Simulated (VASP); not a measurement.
# ZrTiO4 in VASP: notebook

Aim: see how the results for ZrTiO4 move with the level of theory and the settings. Levels: PBEsol, r2SCAN+rVV10. Tasks: single point.

Everything below comes from runs of VASP 6.6.1. Logs are shortened: lines on timing, memory, paths and dates and some standing lists are left out, and cuts for length are marked.

## 1. The cell of the first run

The typed cell holds 6 atoms: a = 6.136 Å, b = 6.136 Å, c = 6.136 Å, α = 120.03°, β = 120.03°, γ = 89.94°.

## 2. Single point, PBEsol

INCAR

```
ALGO = Normal ; EDIFF = 1E-6
ENCUT = 600 ; GGA = PS
GGA_COMPAT = False ; ISIF = 2
ISMEAR = -1 ; LASPH = True
LCHARG = False ; LREAL = False
LWAVE = False ; NBANDS = 33
NELM = 120 ; PREC = Accurate
SIGMA = 0.03
```

KPOINTS

```
k-points
0
Gamma
  6 6 6
```

POSCAR

```
ZrTiO4
1.0
   -3.0663759479      3.0663759479      4.3408884270
    3.0663759479     -3.0663759479      4.3408884270
    3.0663759479      3.0663759479     -4.3408884270
Zr Ti O
1 1 4
Direct
    0.0000000000      0.0000000000      0.0000000000
    0.7500000000      0.2500000000      0.5000000000
   -0.1302324846      0.6105684380      0.7399795398
    0.8705888982      0.1297879756      0.2600204602
    0.8702120244      1.1302324846      0.7408009226
    0.3894315620      0.1294111018      0.2591990774
```

Potentials or basis: VASP PAW PBE potentials, release 64 (Zr_sv, Ti_sv, O).

Started as:

```bash
> cat potpaw_PBE.64/Zr_sv/POTCAR potpaw_PBE.64/Ti_sv/POTCAR potpaw_PBE.64/O/POTCAR > POTCAR
> mpirun -np 1 vasp_std > vasp.out
```

OUTCAR:

```text
EDIFF = 1E-6
   ENCUT = 600
   GGA = PS
   ISIF = 2
   ISMEAR = -1
   LASPH = True
   LREAL = False
   NELM = 120
   PREC = Accurate

 ion  position               nearest neighbor table
   1  0.000  0.000  0.000-   3 1.95   5 1.95   6 1.95   4 1.95
   2  0.750  0.250  0.500-   4 1.81   6 1.81   5 1.81   3 1.81
   3  0.870  0.611  0.740-   2 1.81   1 1.95
   4  0.871  0.130  0.260-   2 1.81   1 1.95
   5  0.870  0.130  0.741-   2 1.81   1 1.95
   6  0.389  0.129  0.259-   2 1.81   1 1.95

  LATTYP: Found a body centered tetragonal cell.
 ALAT       =     6.1327518958
 C/A-ratio  =     1.4156412980

  Lattice vectors:

 A1 = (  -3.0663759479,   3.0663759479,   4.3408884270)
 A2 = (   3.0663759479,  -3.0663759479,   4.3408884270)
 A3 = (   3.0663759479,   3.0663759479,  -4.3408884270)

Analysis of symmetry for initial positions (statically):
=====================================================================
 Subroutine PRICEL returns:
 Original cell was already a primitive cell.

 Routine SETGRP: Setting up the symmetry group for a
 body centered tetragonal supercell.

 Subroutine GETGRP returns: Found  4 space group operations
 (whereof  4 operations were pure point group operations)
 out of a pool of 16 trial point group operations.

The static configuration has the point symmetry S_4 .

Analysis of symmetry for dynamics (positions and initial velocities):
=====================================================================
 Subroutine PRICEL returns:
 Original cell was already a primitive cell.

 Routine SETGRP: Setting up the symmetry group for a
 body centered tetragonal supercell.

 Subroutine GETGRP returns: Found  4 space group operations
 (whereof  4 operations were pure point group operations)
 out of a pool of 16 trial point group operations.

The dynamic configuration has the point symmetry S_4 .

 Subroutine INISYM returns: Found  4 space group operations
 (whereof  4 operations are pure point group operations),
 and found     1 'primitive' translations

----------------------------------------------------------------------------------------

                                     Primitive cell

  volume of cell :     163.2636

  direct lattice vectors                    reciprocal lattice vectors
    -3.066375948  3.066375948  4.340888427     0.000000000  0.163058936  0.115183794
     3.066375948 -3.066375948  4.340888427     0.163058936  0.000000000  0.115183794
     3.066375948  3.066375948 -4.340888427     0.163058936  0.163058936  0.000000000

  length of vectors
     6.135848372  6.135848372  6.135848372     0.199638481  0.199638481  0.230600159

  position of ions in fractional coordinates (direct lattice)
     0.000000000  0.000000000  0.000000000
     0.750000000  0.250000000  0.500000000
     0.869767515  0.610568438  0.739979540
     0.870588898  0.129787976  0.260020460
     0.870212024  0.130232485  0.740800923
     0.389431562  0.129411102  0.259199077

  ion indices of the primitive-cell ions
   primitive index   ion index
                 1           1
                 2           2
                 3           3
                 4           4
                 5           5
                 6           6

----------------------------------------------------------------------------------------

 KPOINTS: k-points

Automatic generation of k-mesh.
 Grid dimensions read from file:
 generate k-points for:    6    6    6

 Generating k-lattice:

  Cartesian coordinates                     Fractional coordinates (reciprocal lattice)
     0.000000000  0.027176489  0.019197299     0.166666667 -0.000000000  0.000000000
     0.027176489  0.000000000  0.019197299    -0.000000000  0.166666667  0.000000000
     0.027176489  0.027176489  0.000000000     0.000000000  0.000000000  0.166666667

  Length of vectors
     0.033273080  0.033273080  0.038433360

  Shift w.r.t. Gamma in fractional coordinates (k-lattice)
     0.000000000  0.000000000  0.000000000

 Subroutine IBZKPT returns following result:
 ===========================================

 Found     36 irreducible k-points:

 Following reciprocal coordinates:
            Coordinates               Weight
  0.000000  0.000000  0.000000      1.000000
  0.166667 -0.000000  0.000000      8.000000
  0.333333 -0.000000  0.000000      8.000000
  0.500000 -0.000000  0.000000      4.000000
  0.166667  0.166667  0.000000      8.000000
  0.333333  0.166667  0.000000      8.000000
[... 16 lines left out ...]
 -0.333333  0.333333 -0.166667      4.000000
 -0.166667  0.333333  0.166667      8.000000
 [... further k-points ...]
   k-points           NKPTS =     36   k-points in BZ     NKDIM =     36   number of bands    NBANDS=     33
   number of dos      NEDOS =    301   number of ions     NIONS =      6
   total plane-waves  NPLWV = 125000
   dimension x,y,z NGX =    50 NGY =   50 NGZ =   50
   dimension x,y,z NGXF=   100 NGYF=  100 NGZF=  100
   ions per type =               1   1   4
   NGX,Y,Z   is equivalent  to a cutoff of  13.55, 13.55, 13.55 a.u.
   NGXF,Y,Z  is equivalent  to a cutoff of  27.09, 27.09, 27.09 a.u.
 SYSTEM =  unknown system
   PREC   = accura    normal or accurate (medium, high low for compatibility)
   ISTART =      0    job   : 0-new  1-cont  2-samecut
   ICHARG =      2    charge: 1-file 2-atom 10-const
   ISPIN  =      1    spin polarized calculation?
   LNONCOLLINEAR =      F non collinear calculations
   LSORBIT =      F    spin-orbit coupling
   LASPH  =      T    aspherical Exc in radial PAW
   ENCUT  =  600.0 eV  44.10 Ry    6.64 a.u.  12.25 12.25 12.25*2*pi/ulx,y,z
   NELM   =    120;   NELMIN=  2; NELMDL= -5     # of ELM steps
   EDIFF  = 0.1E-05   stopping-criterion for ELM
   LREAL  =      F    real-space projection
   EDIFFG = 0.1E-04   stopping-criterion for IOM
   NSW    =      0    number of steps for IOM
   IBRION =     -1    ionic relax: 0-MD 1-quasi-New 2-CG
   NFREE  =      0    steps in history (QN), initial steepest desc. (CG)
   ISIF   =      2    stress and relaxation
   ISYM   =      2    0-nonsym 1-usesym 2-fastsym
   POTIM  = 0.5000    time-step for ionic-motion
   TEBEG  =    0.0;   TEEND  =   0.0 temperature during run
   PSTRESS=    0.0 pullay stress
   NELECT =      48.0000    total number of electrons
   NUPDOWN=      -1.0000    fix difference up-down
   EMIN   =  10.00;   EMAX   =-10.00  energy-range for DOS
   EFERMI =   0.00;   METHOD = LEGACY
   ISMEAR =    -1;   SIGMA  =   0.03  broadening in eV -4-tet -1-fermi 0-gaus
   EFERMI_NEDOS =   21; number of points for ismear=-14 and -15
   IALGO  =     38    algorithm
   IMIX   =      4    mixing-type and parameters
     AMIX     =   0.40;   BMIX     =  1.00
     AMIX_MAG =   1.60;   BMIX_MAG =  1.00
  volume/ion in A,a.u.               =      27.21       183.63
  Fermi-wavevector in a.u.,A,eV,Ry     =   1.088576  2.057110 16.122874  1.184998
  Thomas-Fermi vector in A             =   2.224761
   LORBIT       =      0    0 simple, 1 ext, 2 COOP (PROOUT), +10 PAW based schemes
   GGA     = PS    functional components
   LHFCALC =     F    Hartree Fock is set to
   AEXX    =    0.0000 exact exchange contribution
   IVDW    =     0    specifies the selected vdW correction
   LEPSILON=     F    determine dielectric tensor
   LRPA    =     F    only Hartree local field effects (RPA)
 non-spin polarized calculation
  energy-cutoff  :      600.00
  volume of cell :      163.26
 maximum number of plane-waves:      5577
 NGX is ok and might be reduce to    50
   NGX = 25   NGY = 25   NGZ = 25

 number of electron      48.0000000 magnetization

 Free energy of the ion-electron system (eV)
  ---------------------------------------------------
  ext. energy  EPLUGINS =         0.00000000
  ---------------------------------------------------
  free energy    TOTEN  =       -56.75681780 eV

  energy without entropy =      -56.75681780  energy(sigma->0) =      -56.75681780

 E-fermi :  -1.6074     XC(G=0):  -6.3281

 val. band max:       -2.4086863432   @ k =   0.5000  -0.0000   0.0000
 cond. band min:       1.5337735347   @ k =   0.0000   0.0000   0.0000
 fundamental gap:      3.9424598779
 Fermi energy:        -1.6073763362

 k-point     1 :       0.0000    0.0000    0.0000
  band No.  band energies     occupation
      1     -57.2470      2.00000
      2     -48.8553      2.00000
      3     -33.7334      2.00000
      4     -33.7334      2.00000
      5     -33.7334      2.00000
      6     -27.2997      2.00000
[... 25 lines left out ...]
     32       5.0408      0.00000
     33       6.3972      0.00000

 k-point     2 :       0.1667   -0.0000    0.0000
  band No.  band energies     occupation
      1     -57.2470      2.00000
      2     -48.8553      2.00000
      3     -33.7334      2.00000
      4     -33.7334      2.00000
      5     -33.7333      2.00000
      6     -27.3004      2.00000
[... 25 lines left out ...]
     32       4.9484      0.00000
     33       6.0220      0.00000

 k-point     3 :       0.3333   -0.0000    0.0000
  band No.  band energies     occupation
      1     -57.2470      2.00000
      2     -48.8553      2.00000
      3     -33.7334      2.00000
      4     -33.7334      2.00000
      5     -33.7331      2.00000
      6     -27.3022      2.00000
[... 25 lines left out ...]
     32       4.6716      0.00000
     33       5.2195      0.00000

 k-point     4 :       0.5000   -0.0000    0.0000
  band No.  band energies     occupation
      1     -57.2470      2.00000
      2     -48.8553      2.00000
      3     -33.7334      2.00000
      4     -33.7334      2.00000
      5     -33.7329      2.00000
      6     -27.3032      2.00000
[... 673 lines left out ...]
     32       4.7351      0.00000
     33       5.3066      0.00000

 k-point    23 :      -0.3333    0.3333   -0.1667
  band No.  band energies     occupation
      1     -57.2470      2.00000
      2     -48.8553      2.00000
      3     -33.7335      2.00000
      4     -33.7334      2.00000
      5     -33.7328      2.00000
      6     -27.3036      2.00000
[... 25 lines left out ...]
     32       4.7337      0.00000
     33       5.3103      0.00000

 k-point    24 :      -0.1667    0.3333    0.1667
  band No.  band energies     occupation
      1     -57.2470      2.00000
      2     -48.8553      2.00000
      3     -33.7335      2.00000
      4     -33.7334      2.00000
      5     -33.7329      2.00000
      6     -27.3032      2.00000
[... 25 lines left out ...]
     32       4.6271      0.00000
     33       5.0588      0.00000

 [... further k-points ...]

------------------------ aborting loop because EDIFF is reached ----------------------------------------

  FORCE on cell =-STRESS in cart. coord.  units (eV):
  Direction    XX          YY          ZZ          XY          YZ          ZX
  --------------------------------------------------------------------------------------
  -------------------------------------------------------------------------------------
  Total        0.2206464      0.2206464      0.2003051     -0.0000000     -0.0000000      0.0000000
  in kB        2.1652995      2.1652995      1.9656819     -0.0000000     -0.0000000      0.0000000
  external PRESSURE =       2.0987603 kB  Pullay stress =       0.0000000 kB

 VOLUME and BASIS-vectors are now :
 -----------------------------------------------------------------------------
  energy-cutoff  :      600.00
  volume of cell :      163.26
      direct lattice vectors                 reciprocal lattice vectors
    -3.066375948  3.066375948  4.340888427     0.000000000  0.163058936  0.115183794
     3.066375948 -3.066375948  4.340888427     0.163058936  0.000000000  0.115183794
     3.066375948  3.066375948 -4.340888427     0.163058936  0.163058936  0.000000000

 POSITION                                       TOTAL-FORCE (eV/Angst)
 -----------------------------------------------------------------------------------
      0.00000      0.00000      0.00000         0.000000      0.000000      0.000000
     -0.00000      3.06638      2.17044         0.000000      0.000000      0.000000
      1.47425      3.06386      3.21380         0.009941      0.000156      0.007008
     -1.47425      3.06889      3.21380        -0.009941     -0.000156      0.007008
      0.00252      4.54063      1.12708        -0.000156      0.009941     -0.007008
     -0.00252      1.59212      1.12708         0.000156     -0.009941     -0.007008
 -----------------------------------------------------------------------------------
    total drift:                               -0.000000      0.000000     -0.000000

  FREE ENERGIE OF THE ION-ELECTRON SYSTEM (eV)
  ---------------------------------------------------
  free  energy   TOTEN  =       -56.7568178011 eV

  energy  without entropy=      -56.7568178011  energy(sigma->0) =      -56.75681780
```

Run time: 8.3 min. Hardware: 1 thread of Oxide Virtual Turin-like, shared host; peak memory 0.45 GiB.

What came out:

- Free energy: -56.7568 eV
- Pressure: 0.2 GPa
- Largest force: 0.012 eV/Å
- Band gap on the k mesh: 3.94 eV

Forces on the atoms (eV/Å):
```
Zr   0.000  0.000  0.000
Ti   0.000  0.000  0.000
O    0.010  0.000  0.007
O   -0.010  0.000  0.007
O    0.000  0.010 -0.007
O    0.000 -0.010 -0.007
```

Caveat: the PAW data sets were made with another functional, which shifts forces and pressure a little. A k mesh can miss the band edges.

(Continued in part 2 of 2.)
